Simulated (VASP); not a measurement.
# SbP (F-43m) in VASP: single point with PBE

Aim: the single point of SbP with PBE.

All numbers are computed with VASP 6.6.1; they aren't measurements. Logs are shortened: lines on timing, memory, paths and dates and some standing lists are left out, and cuts for length are marked.

### Step 1. The cell of the first run

It takes space group F-43m (No. 216, cubic). The conventional cell has a = 6.304 Å, b = 6.304 Å, c = 6.304 Å, α = 90.00°, β = 90.00°, γ = 90.00°. Within 3.6 Å of Sb (site symmetry -43m) lie 4 P at 2.73 Å. Within 3.6 Å of P (site symmetry -43m) lie 4 Sb at 2.73 Å.

The cell was generated, and may not be a known phase.

### Step 2. Single point, PBE

The input, INCAR:

```
SYSTEM = SbP
PREC = Accurate
ENCUT = 500
EDIFF = 1E-6
ISMEAR = 0
SIGMA = 0.2
LREAL = .False.
LASPH = .True.
NELM = 120
ALGO = Normal
ISIF = 2
LWAVE = .False.
LCHARG = .True.
GGA = PE
LELF = .True.
LVHAR = .True.
NBANDS = 12
GGA_COMPAT = .False.
```

The input, KPOINTS:

```
Automatic mesh
0
Gamma
  6 6 6
  0 0 0
```

The input, POSCAR:

```
SbP
1.0
    0.0000000000      3.1518435427      3.1518435427
    3.1518435427      0.0000000000      3.1518435427
    3.1518435427      3.1518435427      0.0000000000
Sb P
1 1
Direct
    0.0000000000      0.0000000000      0.0000000000
    0.7500000000      0.7500000000      0.7500000000
```

Potentials or basis: VASP PAW PBE potentials, release 64 (Sb, P).

Run with:

```
$ cat potpaw_PBE.64/Sb/POTCAR potpaw_PBE.64/P/POTCAR > POTCAR
$ mpirun -np 1 vasp_std > vasp.out
```

OUTCAR:

```text
SYSTEM = SbP
   PREC = Accurate
   ENCUT = 500
   EDIFF = 1E-6
   ISMEAR = 0
   LREAL = .False.
   LASPH = .True.
   NELM = 120
   ISIF = 2
   GGA = PE

 ion  position               nearest neighbor table
   1  0.000  0.000  0.000-   2 2.73   2 2.73   2 2.73   2 2.73
   2  0.750  0.750  0.750-   1 2.73   1 2.73   1 2.73   1 2.73

  LATTYP: Found a face centered cubic cell.
 ALAT       =     6.3036870854

  Lattice vectors:

 A1 = (   0.0000000000,   3.1518435427,   3.1518435427)
 A2 = (   3.1518435427,   0.0000000000,   3.1518435427)
 A3 = (   3.1518435427,   3.1518435427,   0.0000000000)

Analysis of symmetry for initial positions (statically):
=====================================================================
 Subroutine PRICEL returns:
 Original cell was already a primitive cell.

 Routine SETGRP: Setting up the symmetry group for a
 face centered cubic supercell.

 Subroutine GETGRP returns: Found 24 space group operations
 (whereof 24 operations were pure point group operations)
 out of a pool of 48 trial point group operations.

The static configuration has the point symmetry T_d .

Analysis of symmetry for dynamics (positions and initial velocities):
=====================================================================
 Subroutine PRICEL returns:
 Original cell was already a primitive cell.

 Routine SETGRP: Setting up the symmetry group for a
 face centered cubic supercell.

 Subroutine GETGRP returns: Found 24 space group operations
 (whereof 24 operations were pure point group operations)
 out of a pool of 48 trial point group operations.

The dynamic configuration has the point symmetry T_d .

 Subroutine INISYM returns: Found 24 space group operations
 (whereof 24 operations are pure point group operations),
 and found     1 'primitive' translations

----------------------------------------------------------------------------------------

                                     Primitive cell

  volume of cell :      62.6216

  direct lattice vectors                    reciprocal lattice vectors
     0.000000000  3.151843543  3.151843543    -0.158637316  0.158637316  0.158637316
     3.151843543  0.000000000  3.151843543     0.158637316 -0.158637316  0.158637316
     3.151843543  3.151843543  0.000000000     0.158637316  0.158637316 -0.158637316

  length of vectors
     4.457379885  4.457379885  4.457379885     0.274767891  0.274767891  0.274767891

  position of ions in fractional coordinates (direct lattice)
     0.000000000  0.000000000  0.000000000
     0.750000000  0.750000000  0.750000000

  ion indices of the primitive-cell ions
   primitive index   ion index
                 1           1
                 2           2

----------------------------------------------------------------------------------------

 KPOINTS: Automatic mesh

Automatic generation of k-mesh.
 Grid dimensions read from file:
 generate k-points for:    6    6    6

 Generating k-lattice:

  Cartesian coordinates                     Fractional coordinates (reciprocal lattice)
    -0.026439553  0.026439553  0.026439553     0.166666667  0.000000000  0.000000000
     0.026439553 -0.026439553  0.026439553     0.000000000  0.166666667  0.000000000
     0.026439553  0.026439553 -0.026439553     0.000000000  0.000000000  0.166666667

  Length of vectors
     0.045794649  0.045794649  0.045794649

  Shift w.r.t. Gamma in fractional coordinates (k-lattice)
     0.000000000  0.000000000  0.000000000

 Subroutine IBZKPT returns following result:
 ===========================================

 Found     16 irreducible k-points:

 Following reciprocal coordinates:
            Coordinates               Weight
  0.000000  0.000000  0.000000      1.000000
  0.166667  0.000000  0.000000      8.000000
  0.333333  0.000000  0.000000      8.000000
  0.500000  0.000000  0.000000      4.000000
  0.166667  0.166667  0.000000      6.000000
  0.333333  0.166667  0.000000     24.000000
[... 8 lines left out ...]
 -0.333333  0.333333  0.166667     24.000000
 -0.333333  0.500000  0.166667     12.000000
   k-points           NKPTS =     16   k-points in BZ     NKDIM =     16   number of bands    NBANDS=     12
   number of dos      NEDOS =    301   number of ions     NIONS =      2
   total plane-waves  NPLWV =  46656
   dimension x,y,z NGX =    36 NGY =   36 NGZ =   36
   dimension x,y,z NGXF=    72 NGYF=   72 NGZF=   72
   ions per type =               1   1
   NGX,Y,Z   is equivalent  to a cutoff of  13.43, 13.43, 13.43 a.u.
   NGXF,Y,Z  is equivalent  to a cutoff of  26.85, 26.85, 26.85 a.u.
 SYSTEM =  SbP
   PREC   = accura    normal or accurate (medium, high low for compatibility)
   ISTART =      0    job   : 0-new  1-cont  2-samecut
   ICHARG =      2    charge: 1-file 2-atom 10-const
   ISPIN  =      1    spin polarized calculation?
   LNONCOLLINEAR =      F non collinear calculations
   LSORBIT =      F    spin-orbit coupling
   LASPH  =      T    aspherical Exc in radial PAW
   ENCUT  =  500.0 eV  36.75 Ry    6.06 a.u.   8.13  8.13  8.13*2*pi/ulx,y,z
   NELM   =    120;   NELMIN=  2; NELMDL= -5     # of ELM steps
   EDIFF  = 0.1E-05   stopping-criterion for ELM
   LREAL  =      F    real-space projection
   EDIFFG = 0.1E-04   stopping-criterion for IOM
   NSW    =      0    number of steps for IOM
   IBRION =     -1    ionic relax: 0-MD 1-quasi-New 2-CG
   NFREE  =      0    steps in history (QN), initial steepest desc. (CG)
   ISIF   =      2    stress and relaxation
   ISYM   =      2    0-nonsym 1-usesym 2-fastsym
   POTIM  = 0.5000    time-step for ionic-motion
   TEBEG  =    0.0;   TEEND  =   0.0 temperature during run
   PSTRESS=    0.0 pullay stress
   NELECT =      10.0000    total number of electrons
   NUPDOWN=      -1.0000    fix difference up-down
   EMIN   =  10.00;   EMAX   =-10.00  energy-range for DOS
   EFERMI =   0.00;   METHOD = LEGACY
   ISMEAR =     0;   SIGMA  =   0.20  broadening in eV -4-tet -1-fermi 0-gaus
   EFERMI_NEDOS =   21; number of points for ismear=-14 and -15
   IALGO  =     38    algorithm
   IMIX   =      4    mixing-type and parameters
     AMIX     =   0.40;   BMIX     =  1.00
     AMIX_MAG =   1.60;   BMIX_MAG =  1.00
  volume/ion in A,a.u.               =      31.31       211.30
  Fermi-wavevector in a.u.,A,eV,Ry     =   0.888178  1.678414 10.733102  0.788861
  Thomas-Fermi vector in A             =   2.009574
   LORBIT       =      0    0 simple, 1 ext, 2 COOP (PROOUT), +10 PAW based schemes
   GGA     = PE    functional components
   LHFCALC =     F    Hartree Fock is set to
   AEXX    =    0.0000 exact exchange contribution
   IVDW    =     0    specifies the selected vdW correction
   LEPSILON=     F    determine dielectric tensor
   LRPA    =     F    only Hartree local field effects (RPA)
 non-spin polarized calculation
 Gauss-broadening in eV      SIGMA  =   0.20
  energy-cutoff  :      500.00
  volume of cell :       62.62
 maximum number of plane-waves:      1639
 NGX is ok and might be reduce to    36
   NGX = 17   NGY = 17   NGZ = 17

 number of electron      10.0000000 magnetization

 Free energy of the ion-electron system (eV)
  ---------------------------------------------------
  ext. energy  EPLUGINS =         0.00000000
  ---------------------------------------------------
  free energy    TOTEN  =        -8.62159431 eV

  energy without entropy =       -8.60335972  energy(sigma->0) =       -8.61247701

 E-fermi :   4.7471     XC(G=0):  -8.4920

 val. band max:        4.6050918739   @ k =  -0.3333   0.3333   0.1667
 cond. band min:       4.9396609384   @ k =  -0.3333   0.5000   0.1667
 fundamental gap:      0.3345690646
 Fermi energy:         4.7470667378

 k-point     1 :       0.0000    0.0000    0.0000
  band No.  band energies     occupation
      1      -8.0850      2.00000
      2      -0.2754      2.00000
      3       2.4399      2.00000
      4       2.4399      2.00000
      5       2.4399      2.00000
      6       5.1728      0.00261
      7       5.1728      0.00261
      8       5.1728      0.00261
      9       9.3890      0.00000
     10      11.4235      0.00000
     11      11.4235      0.00000
     12      13.2291      0.00000

 k-point     2 :       0.1667    0.0000    0.0000
  band No.  band energies     occupation
      1      -7.8547      2.00000
      2      -1.3679      2.00000
      3       2.1606      2.00000
      4       2.1606      2.00000
      5       2.6336      2.00000
      6       5.5885      0.00000
      7       5.5885      0.00000
      8       5.7526      0.00000
      9      10.3405      0.00000
     10      10.8594      0.00000
     11      10.8594      0.00000
     12      12.6747      0.00000

 k-point     3 :       0.3333    0.0000    0.0000
  band No.  band energies     occupation
      1      -7.2448      2.00000
      2      -3.0628      2.00000
      3       1.7551      2.00000
      4       1.7551      2.00000
      5       2.3987      2.00000
      6       6.1283      0.00000
      7       6.1283      0.00000
      8       7.5227      0.00000
      9      10.8107      0.00000
     10      11.1093      0.00000
     11      11.1093      0.00000
     12      13.3546      0.00000
[... 166 lines left out ...]
 k-point    15 :      -0.3333    0.3333    0.1667
  band No.  band energies     occupation
      1      -6.1676      2.00000
      2      -4.5451      2.00000
      3       0.0355      2.00000
      4       0.8056      2.00000
      5       4.6051      1.68458
      6       6.0842      0.00000
      7       7.1247      0.00000
      8       8.0501      0.00000
      9       9.8120      0.00000
     10      12.0133      0.00000
     11      12.6590      0.00000
     12      14.1045      0.00000

 k-point    16 :      -0.3333    0.5000    0.1667
  band No.  band energies     occupation
      1      -5.7392      2.00000
      2      -5.0237      2.00000
      3       0.2874      2.00000
      4       0.3226      2.00000
      5       4.9397      0.17325
      6       5.1067      0.01098
      7       7.7287      0.00000
      8       8.2939      0.00000
      9      10.5901      0.00000
     10      11.8290      0.00000
     11      13.4241      0.00000
     12      13.4949      0.00000

------------------------ aborting loop because EDIFF is reached ----------------------------------------

  FORCE on cell =-STRESS in cart. coord.  units (eV):
  Direction    XX          YY          ZZ          XY          YZ          ZX
  --------------------------------------------------------------------------------------
  -------------------------------------------------------------------------------------
  Total        0.2321532      0.2321532      0.2321532      0.0000000      0.0000000     -0.0000000
  in kB        5.9396561      5.9396561      5.9396561      0.0000000      0.0000000     -0.0000000
  external PRESSURE =       5.9396561 kB  Pullay stress =       0.0000000 kB

 VOLUME and BASIS-vectors are now :
 -----------------------------------------------------------------------------
  energy-cutoff  :      500.00
  volume of cell :       62.62
      direct lattice vectors                 reciprocal lattice vectors
     0.000000000  3.151843543  3.151843543    -0.158637316  0.158637316  0.158637316
     3.151843543  0.000000000  3.151843543     0.158637316 -0.158637316  0.158637316
     3.151843543  3.151843543  0.000000000     0.158637316  0.158637316 -0.158637316

 POSITION                                       TOTAL-FORCE (eV/Angst)
 -----------------------------------------------------------------------------------
      0.00000      0.00000      0.00000        -0.000000     -0.000000     -0.000000
      4.72777      4.72777      4.72777         0.000000      0.000000      0.000000
 -----------------------------------------------------------------------------------
    total drift:                                0.000000      0.000000      0.000000

  FREE ENERGIE OF THE ION-ELECTRON SYSTEM (eV)
  ---------------------------------------------------
  free  energy   TOTEN  =        -8.6215943051 eV

  energy  without entropy=       -8.6033597190  energy(sigma->0) =       -8.61247701
```

Run time: 27 s. Hardware: 1 thread of Intel Xeon 8259CL, shared host; peak memory 0.2 GiB.

Results:

```
Free energy            : -8.6216 eV
Pressure               : 0.6 GPa
Band gap on the k mesh : zero (bands 5 and 6 overlap by 0.90 eV)
```

Caveat: spin-orbit coupling is left out, which moves the levels of the heavy elements.

The gap in the log of VASP goes by the Fermi energy; the results here count the filled bands.